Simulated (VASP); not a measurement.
# A VASP study of PbAu2 (PBEsol): structure first, properties next, part 2 of 5

What structure and properties does PBEsol give PbAu2, and how near are they to the measured ones? Left out of this account: 1 further run (relaxation: a spoilt try). The start is a cell from a database of measured crystal structures.

VASP 6.6.1; PBEsol; plane waves and PAW (Pb_d, Au).

So far. Step 2 (Full relaxation (PBEsol)): It ends with forces that vanish by symmetry and a pressure of 0.00 GPa. The volume lies +0.8 % from that of the database's start.

The database entry behind the starting cell is an old determination (1934), so it need not match the best structure at ambient conditions.

## Step 3: Density, ELF and potential (PBEsol)

A single point on the relaxed cell gives a clean self-consistent state, with density, ELF and potential written out.

INCAR reads:

```
SYSTEM = PbAu2
PREC = Accurate
ENCUT = 400
EDIFF = 1E-06
NELM = 100
ISMEAR = 1
SIGMA = 0.2
LREAL = .FALSE.
ALGO = Normal
GGA = PS
NBANDS = 44
LASPH = .TRUE.
LORBIT = 11
LWAVE = .FALSE.
LCHARG = .TRUE.
ISIF = 2
LELF = .TRUE.
LVHAR = .TRUE.
```

POSCAR reads:

```
PbAu2
1.0
    0.0000000000      3.9745126902      3.9745126902
    3.9745126902      0.0000000000      3.9745126902
    3.9745126902      3.9745126902      0.0000000000
Pb Au
2 4
Direct
    0.0000000000      0.0000000000      0.0000000000
    0.2500000000      0.2500000000      0.2500000000
    0.6250000000      0.6250000000      0.6250000000
    0.1250000000      0.6250000000      0.6250000000
    0.6250000000      0.6250000000      0.1250000000
    0.6250000000      0.1250000000      0.6250000000
```

KPOINTS reads:

```
Automatic mesh
0
Gamma
4 4 4
0 0 0
```

The projector-augmented-wave data sets are Pb_d and Au (PBE family, release 64).

Command:

```bash
> mpirun -np 4 vasp_std
```

The program printed:

```text
[banner, memory and clock lines left out]
running    4 mpi-ranks, on    1 nodes
 distrk:  each k-point on    4 cores,    1 groups
 distr:  one band on    1 cores,    4 groups

 POSCAR found type information on POSCAR PbAu
 POSCAR found :  2 types and       6 ions
 [... a notice as in an earlier step ...]

 LDA part: xc-table for (Slater+PW92), standard interpolation
 POSCAR, INCAR and KPOINTS ok, starting setup
 FFT: planning ... GRIDC
 FFT: planning ... GRID_SOFT
 FFT: planning ... GRID
 WAVECAR not read
 entering main loop
       N       E                     dE             d eps       ncg     rms          rms(c)
DAV:   1     0.694295397761E+03    0.69430E+03   -0.29673E+04   704   0.154E+03
DAV:   2     0.454688125229E+02   -0.64883E+03   -0.62341E+03   744   0.431E+02
DAV:   3    -0.227633231285E+02   -0.68232E+02   -0.65156E+02   780   0.161E+02
DAV:   4    -0.255016773439E+02   -0.27384E+01   -0.27139E+01   860   0.313E+01
DAV:   5    -0.256079476525E+02   -0.10627E+00   -0.10623E+00   972   0.650E+00    0.151E+01
DAV:   6    -0.240470726856E+02    0.15609E+01   -0.58870E+00   780   0.133E+01    0.106E+01
DAV:   7    -0.239767645473E+02    0.70308E-01   -0.25643E-01   808   0.305E+00    0.554E+00
DAV:   8    -0.239509557417E+02    0.25809E-01   -0.77052E-02   936   0.165E+00    0.425E-01
DAV:   9    -0.239495728837E+02    0.13829E-02   -0.70434E-03   920   0.729E-01    0.126E-01
DAV:  10    -0.239494465060E+02    0.12638E-03   -0.10893E-03   952   0.241E-01    0.245E-02
DAV:  11    -0.239494522526E+02   -0.57465E-05   -0.31131E-05   856   0.409E-02    0.446E-03
DAV:  12    -0.239494524450E+02   -0.19244E-06   -0.13844E-06   496   0.742E-03
   1 F= -.23949452E+02 E0= -.23953154E+02  d E =0.111035E-01
```

Elapsed: 14 s, on 4 MPI ranks of Intel Xeon Platinum 8259CL at 2.50GHz (Skylake/Cascade Lake), shared host; peak memory 0.57 GiB.

From OUTCAR (step 3):

```text
  LATTYP: Found a face centered cubic cell.
 ALAT       =     7.9490253804

 Found      8 irreducible k-points:

   ENCUT  =  400.0 eV  29.40 Ry    5.42 a.u.   9.17  9.17  9.17*2*pi/ulx,y,z

   NELECT =      72.0000    total number of electrons

 E-fermi :   8.2927

 k-point     1 :       0.0000    0.0000    0.0000
  band No.  band energies     occupation
    ...
     32       6.9316      2.00000
     33       6.9316      2.00000
     34       7.4169      2.00000
     35       7.4169      2.00000
     36       7.4169      2.00000
     37       8.7628     -0.00440
     38       9.7585     -0.00000
     39       9.7585     -0.00000
     40       9.7585     -0.00000
     41      11.2399     -0.00000
    ...

 k-point     2 :       0.2500    0.0000    0.0000
  band No.  band energies     occupation
    ...
     32       5.9832      2.00000
     33       6.9315      2.00000
     34       7.0022      2.00000
     35       7.7327      2.00055
     36       7.7327      2.00055
     37       8.7319     -0.00808
     38       9.5242     -0.00000
     39       9.5242     -0.00000
     40      11.3518     -0.00000
     41      11.3518     -0.00000
    ...

  Total        0.0044743      0.0044743      0.0044743     -0.0000000     -0.0000000     -0.0000000
  in kB        0.0570891      0.0570891      0.0570891     -0.0000000     -0.0000000     -0.0000000
  external PRESSURE =       0.0570891 kB  Pullay stress =       0.0000000 kB

  FREE ENERGIE OF THE ION-ELECTRON SYSTEM (eV)
  ---------------------------------------------------
  free  energy   TOTEN  =       -23.9494524450 eV

  energy  without entropy=      -23.9605559374  energy(sigma->0) =      -23.95315361

 total charge
# of ion       s       p       d       tot
------------------------------------------
    1        1.410   0.662   9.825  11.896
    2        1.410   0.662   9.825  11.896
    3        0.589   0.338   8.735   9.662
    4        0.589   0.338   8.735   9.662
    5        0.589   0.338   8.735   9.662
    6        0.589   0.338   8.735   9.662
--------------------------------------------------
tot          5.178   2.673  54.588  62.439

[... 7 parts as in an earlier step ...]

[... 6 further parts left out ...]
```

Numbers from this step:

* SCF cycles: 12
* pressure: 0.005709 GPa

Valence electrons inside each PAW sphere by angular momentum. Sphere charges, by row:

```csv
atom,s (e),p (e),d (e),tot (e)
Pb1,1.41,0.662,9.825,11.9
Pb2,1.41,0.662,9.825,11.9
Au3,0.589,0.338,8.735,9.662
Au4,0.589,0.338,8.735,9.662
Au5,0.589,0.338,8.735,9.662
Au6,0.589,0.338,8.735,9.662
```

Electrostatic potential energy in the ac plane of a cell with a along [110], b along [-110] and c along [001] of the cube at fractional y = 0.000, with atoms of Pb and Au within 0.2 Å of it. With pseudopotentials it is smooth inside the atoms' cores, unlike the true potential.

Ten even steps from '_' (-81 eV) to '@' (3 eV), each cell a mean:
```
@@@@@@@@@@@@@@@@@@@@@@@@@@@@@@@@@@@@@@@@@@@@@@@@@@@@@@@@@@@@@@@@
@@@@@@@@@@@@@@@@@@@@@@@@@@@@@@@@@@@@@@@@@@@@@@@@@@@@@@@@@@@@@@@@
@@@@@@@@@@@@%%####%%@@@@@@@@@@@@@@@@@@@@@@@@%%####%%@@@@@@@@@@@@
@@@@@@@@@@%%++--::==##@@@@@@@@@@@@@@@@@@@@%%++--::==##@@@@@@@@@@
@@@@@@@@@@##::____..++%%@@@@@@@@@@@@@@@@@@##::____..++%%@@@@@@@@
@@@@@@@@@@**::______==%%@@@@@@@@@@@@@@@@@@**::______==%%@@@@@@@@
@@@@@@@@@@##==..__::**@@@@@@@@@@@@@@@@@@@@##==..__::**@@@@@@@@@@
%%@@@@@@@@@@##++==**%%@@@@@@@@@@%%@@@@@@@@@@##++==**%%@@@@@@@@@@
++**%%@@@@@@@@%%%%@@@@@@@@@@##++++**%%@@@@@@@@%%%%@@@@@@@@@@##++
__::**@@@@@@@@@@@@@@@@@@@@%%==..__::**@@@@@@@@@@@@@@@@@@@@%%==..
____==%%@@@@@@@@@@@@@@@@@@**::______==%%@@@@@@@@@@@@@@@@@@**::__
__..++%%@@@@@@@@@@@@@@@@@@##::____..++%%@@@@@@@@@@@@@@@@@@##::__
::==##@@@@@@@@@@@@@@@@@@@@%%++::::==##@@@@@@@@@@@@@@@@@@@@%%++::
##%%@@@@@@@@@@@@@@@@@@@@@@@@%%####%%@@@@@@@@@@@@@@@@@@@@@@@@%%##
@@@@@@@@@@@@@@@@@@@@@@@@@@@@@@@@@@@@@@@@@@@@@@@@@@@@@@@@@@@@@@@@
@@@@@@@@@@@@@@@@@@@@@@@@@@@@@@@@@@@@@@@@@@@@@@@@@@@@@@@@@@@@@@@@
@@@@%%####%%@@@@@@@@%%####%%@@@@@@@@%%####%%@@@@@@@@%%####%%@@@@
@@%%**----==##@@@@%%**----==##@@@@%%**----==##@@@@%%**----==##@@
@@##==....::**@@@@##==....::**@@@@##==....::**@@@@##==....::**@@
@@##==....::**@@@@##==....::**@@@@##==....::**@@@@##==....::**@@
@@%%++----==##@@@@%%++----==##@@@@%%++----==##@@@@%%++----==##@@
@@@@%%####%%@@@@@@@@%%##**##@@@@@@@@%%####%%@@@@@@@@%%##**##@@@@
```
Columns run along a (11.2 Å; values clipped at the 3rd and 97th percentile), rows up along c (7.9 Å), edges of the conventional cell, whose origin can differ from the input's. Atoms in or near the plane, at fractional coordinates: Pb at (0.00, 0.50), Pb at (0.50, 0.50), Pb at (0.25, 0.75), Pb at (0.75, 0.75), Au at (0.13, 0.13), Au at (0.63, 0.13), Au at (0.38, 0.13), Au at (0.88, 0.13).

ELF in the ac plane of a cell with a along [110], b along [-110] and c along [001] of the cube at fractional y = 0.000, with atoms of Pb and Au within 0.2 Å of it. It is the smooth field of the valence electrons, not physical close to the nuclei.

Values, 12 rows by 16 columns, each cell a mean:
```
0.23 0.23 0.23 0.20 0.21 0.22 0.23 0.23 0.23 0.23 0.23 0.20 0.21 0.22 0.23 0.23
0.24 0.19 0.23 0.40 0.41 0.27 0.18 0.23 0.24 0.19 0.23 0.40 0.41 0.27 0.18 0.23
0.22 0.18 0.35 0.28 0.25 0.39 0.19 0.21 0.22 0.18 0.35 0.28 0.25 0.39 0.19 0.21
0.20 0.15 0.34 0.33 0.28 0.40 0.16 0.19 0.20 0.15 0.34 0.33 0.28 0.40 0.16 0.19
0.42 0.28 0.19 0.36 0.38 0.22 0.22 0.41 0.42 0.28 0.19 0.36 0.38 0.22 0.22 0.41
0.27 0.40 0.17 0.18 0.18 0.15 0.36 0.29 0.27 0.40 0.17 0.18 0.18 0.15 0.36 0.29
0.27 0.38 0.18 0.22 0.23 0.18 0.33 0.32 0.27 0.38 0.18 0.22 0.23 0.18 0.33 0.32
0.37 0.23 0.18 0.23 0.24 0.20 0.20 0.35 0.37 0.23 0.18 0.23 0.24 0.20 0.20 0.35
0.20 0.26 0.26 0.23 0.23 0.25 0.27 0.21 0.20 0.26 0.26 0.23 0.23 0.25 0.27 0.21
0.28 0.24 0.18 0.27 0.26 0.22 0.20 0.29 0.28 0.24 0.18 0.27 0.26 0.22 0.20 0.29
0.29 0.10 0.06 0.28 0.29 0.10 0.06 0.28 0.29 0.10 0.06 0.28 0.29 0.10 0.06 0.28
0.25 0.26 0.27 0.29 0.26 0.29 0.25 0.26 0.25 0.26 0.27 0.29 0.26 0.29 0.25 0.26
```
Columns run along a (11.2 Å), rows up along c (7.9 Å), edges of the conventional cell, whose origin can differ from the input's. Atoms in or near the plane, at fractional coordinates: Pb at (0.00, 0.50), Pb at (0.50, 0.50), Pb at (0.25, 0.75), Pb at (0.75, 0.75), Au at (0.13, 0.13), Au at (0.63, 0.13), Au at (0.38, 0.13), Au at (0.88, 0.13).

Valence density in the ac plane of a cell with a along [110], b along [-110] and c along [001] of the cube at fractional y = 0.000, with atoms of Pb and Au within 0.2 Å of it. It is the smooth field of the valence electrons, not physical close to the nuclei.

Values in e/Å³, 12 rows by 16 columns, each cell a mean:
```
0.2 0.2 0.2 0.2 0.2 0.2 0.2 0.2 0.2 0.2 0.2 0.2 0.2 0.2 0.2 0.2
0.3 0.2 0.2 0.8 1.0 0.3 0.1 0.3 0.3 0.2 0.2 0.8 1.0 0.3 0.1 0.3
0.2 0.1 0.5 4.1 5.2 0.9 0.1 0.2 0.2 0.1 0.5 4.1 5.2 0.9 0.1 0.2
0.1 0.1 0.4 3.2 4.1 0.7 0.1 0.1 0.1 0.1 0.4 3.2 4.1 0.7 0.1 0.1
1.0 0.3 0.1 0.5 0.6 0.2 0.2 0.8 1.0 0.3 0.1 0.5 0.6 0.2 0.2 0.8
5.2 0.9 0.1 0.1 0.1 0.1 0.5 4.1 5.2 0.9 0.1 0.1 0.1 0.1 0.5 4.1
4.1 0.7 0.1 0.2 0.2 0.1 0.4 3.2 4.1 0.7 0.1 0.2 0.2 0.1 0.4 3.2
0.6 0.2 0.1 0.3 0.3 0.2 0.2 0.5 0.6 0.2 0.1 0.3 0.3 0.2 0.2 0.5
0.2 0.3 0.3 0.3 0.2 0.3 0.3 0.2 0.2 0.3 0.3 0.3 0.2 0.3 0.3 0.2
0.4 1.7 2.1 0.6 0.4 1.7 2.1 0.6 0.4 1.7 2.1 0.6 0.4 1.7 2.1 0.6
0.6 2.9 3.5 0.9 0.6 2.9 3.5 0.9 0.6 2.9 3.5 0.9 0.6 2.9 3.5 0.9
0.3 1.2 1.5 0.4 0.3 1.2 1.4 0.4 0.3 1.2 1.5 0.4 0.3 1.2 1.4 0.4
```
Columns run along a (11.2 Å), rows up along c (7.9 Å), edges of the conventional cell, whose origin can differ from the input's. Atoms in or near the plane, at fractional coordinates: Pb at (0.00, 0.50), Pb at (0.50, 0.50), Pb at (0.25, 0.75), Pb at (0.75, 0.75), Au at (0.13, 0.13), Au at (0.63, 0.13), Au at (0.38, 0.13), Au at (0.88, 0.13).

In this run the pressure is 0.01 GPa, small enough to go on.

## Step 4: Band structure (PBEsol)

Levels along the symmetry lines show where the bands peak and cross; KPOINTS_OPT computes them in the converged potential.

INCAR reads:

```
SYSTEM = PbAu2
PREC = Accurate
ENCUT = 400
EDIFF = 1E-06
NELM = 100
ISMEAR = 1
SIGMA = 0.2
LREAL = .FALSE.
ALGO = Normal
GGA = PS
NBANDS = 54
LASPH = .TRUE.
LORBIT = 11
LWAVE = .FALSE.
LCHARG = .FALSE.
KPAR = 4
```

POSCAR is that of step 3.

KPOINTS is that of step 3.

KPOINTS_OPT reads:

```
Line mode
16
Line-mode
Reciprocal
  0.00000000   0.00000000   0.00000000 GAMMA
  0.50000000   0.00000000   0.50000000 X

  0.50000000   0.00000000   0.50000000 X
  0.50000000   0.25000000   0.75000000 W

  0.50000000   0.25000000   0.75000000 W
  0.37500000   0.37500000   0.75000000 K

  0.37500000   0.37500000   0.75000000 K
  0.00000000   0.00000000   0.00000000 GAMMA

  0.00000000   0.00000000   0.00000000 GAMMA
  0.50000000   0.50000000   0.50000000 L

  0.50000000   0.50000000   0.50000000 L
  0.62500000   0.25000000   0.62500000 U

  0.62500000   0.25000000   0.62500000 U
  0.50000000   0.25000000   0.75000000 W

  0.50000000   0.25000000   0.75000000 W
  0.50000000   0.50000000   0.50000000 L

  0.50000000   0.50000000   0.50000000 L
  0.37500000   0.37500000   0.75000000 K

  0.62500000   0.25000000   0.62500000 U
  0.50000000   0.00000000   0.50000000 X
```

Command:

```bash
> mpirun -np 4 vasp_std
```

The program printed:

```text
[banner, memory and clock lines left out]
running    4 mpi-ranks, on    1 nodes
 distrk:  each k-point on    1 cores,    4 groups
 distr:  one band on    1 cores,    1 groups

 POSCAR found type information on POSCAR PbAu
 POSCAR found :  2 types and       6 ions
 [... a notice as in an earlier step ...]

 LDA part: xc-table for (Slater+PW92), standard interpolation
 POSCAR, INCAR and KPOINTS ok, starting setup
 FFT: planning ... GRIDC
 FFT: planning ... GRID_SOFT
 FFT: planning ... GRID
 WAVECAR not read
 entering main loop
       N       E                     dE             d eps       ncg     rms          rms(c)
DAV:   1     0.679443578375E+03    0.67944E+03   -0.28270E+04   870   0.126E+03
DAV:   2     0.422187335880E+02   -0.63722E+03   -0.59285E+03   914   0.364E+02
DAV:   3    -0.230875060548E+02   -0.65306E+02   -0.62690E+02   954   0.132E+02
DAV:   4    -0.255006523365E+02   -0.24131E+01   -0.24035E+01  1008   0.254E+01
DAV:   5    -0.256090208531E+02   -0.10837E+00   -0.10836E+00  1224   0.551E+00    0.151E+01
DAV:   6    -0.240536961590E+02    0.15553E+01   -0.44494E+00   968   0.108E+01    0.105E+01
DAV:   7    -0.239759947701E+02    0.77701E-01   -0.21017E-01  1040   0.260E+00    0.561E+00
DAV:   8    -0.239509728534E+02    0.25022E-01   -0.51575E-02  1160   0.126E+00    0.389E-01
DAV:   9    -0.239494861660E+02    0.14867E-02   -0.83193E-03  1148   0.766E-01    0.801E-02
DAV:  10    -0.239494500608E+02    0.36105E-04   -0.61899E-04   984   0.126E-01    0.237E-02
DAV:  11    -0.239494516885E+02   -0.16277E-05   -0.49590E-05  1226   0.488E-02    0.117E-02
DAV:  12    -0.239494529227E+02   -0.12343E-05   -0.44218E-06   920   0.196E-02    0.403E-03
DAV:  13    -0.239494524787E+02    0.44407E-06   -0.34548E-07   546   0.496E-03
   1 F= -.23949452E+02 E0= -.23953154E+02  d E =0.111045E-01
 Start KPOINTS_OPT (optional k-point list driver)
k-point batch [1-8\160]
       N       E                     dE             ncg
DAV:   1     0.598253044613E+04    0.35978E+04      864
DAV:   2     0.959259821601E+03   -0.50233E+04      908
DAV:   3     0.481134536194E+03   -0.47813E+03      982
DAV:   4     0.464629901703E+03   -0.16505E+02      994
DAV:   5     0.463785514116E+03   -0.84439E+00     1280
DAV:   6     0.463778983327E+03   -0.65308E-02     1018
DAV:   7     0.463778812416E+03   -0.17091E-03     1288
DAV:   8     0.463778810798E+03   -0.16178E-05      786
DAV:   9     0.463778810720E+03   -0.78149E-07      576
[...]
k-point batch [153-160\160]
       N       E                     dE             ncg
DAV:   1     0.607104150506E+04   -0.68214E+04      876
DAV:   2     0.886528292447E+03   -0.51845E+04      908
DAV:   3     0.360892928083E+03   -0.52564E+03      982
DAV:   4     0.342113789312E+03   -0.18779E+02      986
DAV:   5     0.341193912999E+03   -0.91988E+00     1258
DAV:   6     0.341184953926E+03   -0.89591E-02     1026
DAV:   7     0.341184711735E+03   -0.24219E-03     1282
DAV:   8     0.341184710480E+03   -0.12542E-05      748
DAV:   9     0.341184710398E+03   -0.82118E-07      564
```

The job ended after 2.4 min (4 MPI ranks; peak memory 1.1 GiB).

From OUTCAR (step 4):

```text
 Found      8 irreducible k-points:

   k-points           NKPTS =      8   k-points in BZ     NKDIM =      8   number of bands    NBANDS=     54

   NELECT =      72.0000    total number of electrons

 E-fermi :   8.2927

 k-point     1 :       0.0000    0.0000    0.0000
  band No.  band energies     occupation
    ...
     32       6.9317      2.00000
     33       6.9317      2.00000
     34       7.4169      2.00000
     35       7.4169      2.00000
     36       7.4169      2.00000
     37       8.7630     -0.00439
     38       9.7585     -0.00000
     39       9.7585     -0.00000
     40       9.7585     -0.00000
     41      11.2399     -0.00000
    ...

 k-point     2 :       0.2500    0.0000    0.0000
  band No.  band energies     occupation
    ...
     32       5.9833      2.00000
     33       6.9316      2.00000
     34       7.0023      2.00000
     35       7.7326      2.00055
     36       7.7326      2.00055
     37       8.7319     -0.00808
     38       9.5242     -0.00000
     39       9.5242     -0.00000
     40      11.3518     -0.00000
     41      11.3518     -0.00000
    ...

  Total        0.0051793      0.0051793      0.0051793      0.0000000     -0.0000000      0.0000000
  in kB        0.0660852      0.0660852      0.0660852      0.0000000     -0.0000000      0.0000000
  external PRESSURE =       0.0660852 kB  Pullay stress =       0.0000000 kB

 POSITION                                       TOTAL-FORCE (eV/Angst)
 -----------------------------------------------------------------------------------
      0.00000      0.00000      0.00000         0.000000      0.000000      0.000000
      1.98726      1.98726      1.98726        -0.000000     -0.000000     -0.000000
      4.96814      4.96814      4.96814        -0.000000     -0.000000     -0.000000
      4.96814      2.98088      2.98088        -0.000000     -0.000000     -0.000000
      2.98088      2.98088      4.96814         0.000000     -0.000000     -0.000000
      2.98088      4.96814      2.98088         0.000000     -0.000000     -0.000000
 -----------------------------------------------------------------------------------
    total drift:                                0.000000      0.000000      0.000000

  FREE ENERGIE OF THE ION-ELECTRON SYSTEM (eV)
  ---------------------------------------------------
  free  energy   TOTEN  =       -23.9494524787 eV

  energy  without entropy=      -23.9605569855  energy(sigma->0) =      -23.95315398

[... 9 parts as in an earlier step ...]

[... 5 further parts left out ...]
```

The k-mesh is coarse for a metal. Spin-orbit coupling is off here; with elements this heavy it splits and shifts levels by tenths of an eV or more.

Numbers from this step:

| Property | Result |
| --- | --- |
| SCF cycles | 13 |
| bands | 54 |
| pressure | 0.006609 GPa |
| metallic | yes |

The electronic bands at the labelled points (eV, zero at the Fermi level; # counts the bands kept):

```csv
point,#23,#24,#25,#26,#27,#28,#29,#30
Γ,-1.36,-0.88,-0.88,-0.88,0.47,1.47,1.47,1.47
0.47 of the way,-2.12,-1.93,-0.76,-0.76,0.48,1.99,3.08,3.08
X,-2.84,-2.84,-0.77,-0.77,2.89,2.89,4.20,4.20
0.47 of the way,-2.71,-2.71,-0.63,-0.63,1.97,1.97,4.42,4.42
W,-2.44,-2.44,-0.12,-0.12,0.74,0.74,4.55,4.55
0.47 of the way,-2.62,-2.41,-0.53,-0.11,1.01,1.28,3.98,4.30
K,-2.62,-2.53,-0.74,-0.15,1.50,1.77,3.42,3.71
0.47 of the way,-1.87,-1.80,-0.48,-0.30,0.06,1.12,2.66,3.22
Γ,-1.36,-0.88,-0.88,-0.88,0.47,1.47,1.47,1.47
0.47 of the way,-1.36,-1.20,-0.54,-0.54,0.36,1.22,1.22,3.00
L,-1.96,-1.36,-0.89,-0.89,1.44,1.44,1.81,3.89
0.47 of the way,-2.27,-1.88,-0.75,-0.48,1.08,2.01,2.55,3.09
U,-2.62,-2.53,-0.74,-0.15,1.50,1.77,3.42,3.71
0.47 of the way,-2.62,-2.43,-0.58,-0.12,1.10,1.37,3.88,4.19
W,-2.44,-2.44,-0.12,-0.12,0.74,0.74,4.55,4.55
0.47 of the way,-2.48,-1.95,-0.53,-0.45,0.82,2.08,2.70,3.33
L,-1.96,-1.36,-0.89,-0.89,1.44,1.44,1.81,3.89
0.53 of the way,-2.34,-1.98,-0.74,-0.35,0.99,2.17,2.49,3.23
K,-2.62,-2.53,-0.74,-0.15,1.50,1.77,3.42,3.71
jump to U,-2.62,-2.53,-0.74,-0.15,1.50,1.77,3.42,3.71
0.53 of the way,-2.79,-2.75,-0.77,-0.65,2.36,2.48,3.95,4.59
X,-2.84,-2.84,-0.77,-0.77,2.89,2.89,4.20,4.20
```

Of the projections kept (Pb, Au), the largest for each band there; the rest of the weight can lie on other orbitals:

```csv
point,#23,#24,#25,#26,#27,#28,#29,#30
Γ,Au 1.00,Au 0.51,Au 0.51,Au 0.51,Au 0.95,Au 0.51,Au 0.51,Au 0.51
X,Au 1.00,Au 1.00,Au 0.86,Au 0.86,Pb 0.57,Pb 0.57,Au 0.73,Au 0.73
W,Au 1.00,Au 1.00,Au 0.69,Au 0.69,Au 0.61,Au 0.61,Au 0.55,Au 0.55
K,Au 0.94,Au 1.00,Au 0.84,Au 0.71,Pb 0.53,Au 0.55,Au 0.80,Pb 0.52
Γ,Au 1.00,Au 0.51,Au 0.51,Au 0.51,Au 0.95,Au 0.51,Au 0.51,Au 0.51
L,Au 0.85,Au 1.00,Au 0.63,Au 0.63,Au 0.85,Au 0.85,Pb 0.50,Pb 0.61
```

There is no gap at this level.

(Part 2 of 5 ends here.)

[Lines on the potential files, build, host, timing and source positions are cut from VASP's logs without a mark.]

[Logs are printed without paths, hosts, clocks, repeated set-up lines and the standing remarks that a program may print on its own settings, such as how far it seeks lower states.]

[Hosts, paths, dates, database ids (printed as entryN), source tags and the programs' standing remarks are cut or masked in the printed files.]

[A measured line is paired with the nearest computed mode of its activity, which favours agreement.]

[In band tables of VASP the shares of atoms and orbitals are scaled to a sum of 1 inside the atoms' spheres.]
